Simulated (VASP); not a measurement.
Computed with PBEsol GGA, VASP's PBE PAW potentials (set 64) (plane waves; VASP).

VASP input:

**POSCAR**
```
Li4WO5
1
   -3.2787796551     3.2787796713     2.0443300154
    3.2787796551    -3.2787796713     2.0443300154
    3.2787796713     3.2787796551    -2.0443300154
Li W O
4 1 5
Direct
  0.8147786017   0.3991645208   0.2144575354
  0.3991645208   0.1847069855   0.5843859191
  0.1847069855   0.6003210664   0.7855424646
  0.6003210664   0.8147786017   0.4156140809
  0.9671505752   0.9671505752   0.0000000000
  0.2822613558   0.9195728535   0.1860074288
  0.9195728535   0.7335654249   0.6373114978
  0.7335654249   0.0962539271   0.8139925712
  0.0962539271   0.2822613558   0.3626885022
  0.5048146892   0.5048146892   0.0000000000
```

**INCAR**
```
! general
SYSTEM  =Li4WO5
PREC    =Accurate
ENCUT   =520   ! plane-wave cut-off (eV)
LREAL   =.False.   ! projection in real space or not
LASPH   =.True.

! electronic loop
EDIFF   =1E-7   ! SCF stop (eV)
NELM    =100   ! most electronic steps
ALGO    =Normal   ! blocked Davidson
LMAXMIX =6

! smearing
ISMEAR  =0   ! Gaussian
SIGMA   =0.01   ! width (eV)

! functional
GGA     =PS

! ions
ISIF    =2   ! forces and stress, cell fixed

! output
LWAVE   =.False.
LCHARG  =.False.

! other
LCALCPOL=.True.
DIPOL   =0.123 0.137 0.151
```

KPOINTS:
```
Regular mesh
0
Gamma
7 7 7
0 0 0
```

POTCAR, in this order: Li_sv W_sv O (PBE.64 set). Program: vasp_std.

The resulting files:

OSZICAR:
```
       N       E                     dE             d eps       ncg     rms          rms(c)
DAV:   1     0.541436004847E+03    0.54144E+03   -0.29289E+04  3536   0.183E+03
DAV:   2    -0.342286867953E+02   -0.57566E+03   -0.56071E+03  4126   0.507E+02
DAV:   3    -0.797427440967E+02   -0.45514E+02   -0.45377E+02  5076   0.130E+02
DAV:   4    -0.829087099828E+02   -0.31660E+01   -0.31556E+01  5664   0.289E+01
DAV:   5    -0.831130466799E+02   -0.20434E+00   -0.20431E+00  5124   0.511E+00    0.510E+01
DAV:   6    -0.702777929878E+02    0.12835E+02   -0.59717E+01  4032   0.507E+01    0.122E+01
DAV:   7    -0.701241575048E+02    0.15364E+00   -0.58188E+00  4228   0.139E+01    0.117E+01
DAV:   8    -0.700244110579E+02    0.99746E-01   -0.11305E+00  4204   0.805E+00    0.372E+00
DAV:   9    -0.699736240706E+02    0.50787E-01   -0.19211E-01  4346   0.312E+00    0.801E-01
DAV:  10    -0.699728335729E+02    0.79050E-03   -0.33059E-02  5056   0.939E-01    0.238E-01
DAV:  11    -0.699729034507E+02   -0.69878E-04   -0.23781E-03  4542   0.369E-01    0.906E-02
DAV:  12    -0.699729446668E+02   -0.41216E-04   -0.33946E-04  4312   0.128E-01    0.259E-02
DAV:  13    -0.699729502042E+02   -0.55374E-05   -0.46406E-05  4824   0.427E-02    0.809E-03
DAV:  14    -0.699729500580E+02    0.14621E-06   -0.10280E-05  4290   0.212E-02    0.574E-03
DAV:  15    -0.699729497336E+02    0.32436E-06   -0.17227E-06  4370   0.898E-03    0.138E-03
DAV:  16    -0.699729497625E+02   -0.28927E-07   -0.24102E-07  2992   0.301E-03
   1 F= -.69972950E+02 E0= -.69972950E+02  d E =-.937422E-59
```

### OUTCAR
```
------------------------ aborting loop because EDIFF is reached ----------------------------------------
  FORCE on cell =-STRESS in cart. coord.  units (eV):
  Direction    XX          YY          ZZ          XY          YZ          ZX
  --------------------------------------------------------------------------------------
  Total        0.2069187      0.2069187     -1.0898654      0.0000000      0.0000000      0.0000000
  in kB        3.7711594      3.7711594    -19.8631443      0.0000001      0.0000000      0.0000000
  external PRESSURE =      -4.1069419 kB  Pullay stress =       0.0000000 kB
  volume of cell :       87.91
      direct lattice vectors                 reciprocal lattice vectors
    -3.278779655  3.278779671  2.044330015     0.000000000  0.152495761  0.244578907
     3.278779655 -3.278779671  2.044330015     0.152495761 -0.000000000  0.244578907
     3.278779671  3.278779655 -2.044330015     0.152495761  0.152495761  0.000000000
 POSITION                                       TOTAL-FORCE (eV/Angst)
 -----------------------------------------------------------------------------------
     -0.65955      2.06587      2.04328         0.014432     -0.032287      0.007767
      1.21291      2.61923     -0.00105         0.032287      0.014432      0.007767
      3.93833      1.21291     -0.00105        -0.014432      0.032287      0.007767
      2.06587      0.65955      2.04328        -0.032287     -0.014432      0.007767
      0.00000      0.00000      3.95435        -0.000000     -0.000000     -0.434847
      2.69948     -1.47973      2.07669        -0.012669      0.080425      0.038689
      1.47973      2.69948      2.07669        -0.080425     -0.012669      0.038689
      0.57930      4.75851      0.03236         0.012669     -0.080425      0.038689
      1.79905      0.57930      0.03236         0.080425      0.012669      0.038689
      0.00000      0.00000      2.06402        -0.000000      0.000000      0.249023
 -----------------------------------------------------------------------------------
    total drift:                                0.000000      0.000001     -0.000304
  FREE ENERGIE OF THE ION-ELECTRON SYSTEM (eV)
  ---------------------------------------------------
  free  energy   TOTEN  =       -69.9729497625 eV

  energy  without entropy=      -69.9729497625  energy(sigma->0) =      -69.97294976

            Ionic dipole moment: p[ion]=(    -0.78691     4.35422    -7.34392 ) |e| Angst

 Total electronic dipole moment: p[elc]=(    -0.00000     0.00000    -0.41601 ) |e| Angst
```
(Selected blocks of OUTCAR.)

The structure comes from a computed database's Li4WO5 entry (I4); how it stands against other phases isn't given here. It was relaxed first, then its atoms were shifted part of the way towards a centrosymmetric arrangement, as one step on a polarization path, so this isn't the relaxed geometry and forces remain.
